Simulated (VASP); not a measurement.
```
La
1.0
    1.83722    -3.18215     0.00000
    1.83722     3.18215     0.00000
    0.00000     0.00000    11.74312
La
4
Cartesian
  0.00000   0.00000   5.87156
  0.00000   0.00000   0.00000
  1.83722   1.06072   2.93578
  1.83722  -1.06072   8.80734
```

Level of theory: PBE GGA with D3 dispersion (Becke-Johnson damping), VASP's PBE PAW potentials (set 64) (plane waves; VASP 6.6.1). Run with 520 eV cut-off, 11×11×3 Γ-centred mesh, tetrahedra with Blöchl corrections, potentials La.

The cores are frozen, which limits the accuracy of field gradients.

Question: Give the principal components of the electric field gradient (V/Å²) and the asymmetry η at each nucleus.

Answer: 
```json
[
 {"atom": "La1", "Vxx": "-14.6", "Vyy": "-14.6", "Vzz": "29.2", "η": "0.00"},
 {"atom": "La2", "Vxx": "-14.6", "Vyy": "-14.6", "Vzz": "29.2", "η": "0.00"},
 {"atom": "La3", "Vxx": "-17.1", "Vyy": "-17.1", "Vzz": "34.2", "η": "0.00"},
 {"atom": "La4", "Vxx": "-17.1", "Vyy": "-17.1", "Vzz": "34.2", "η": "0.00"}
]
```

The compound is La in the dhcp structure. It was relaxed first, which changed the volume by -8 %.
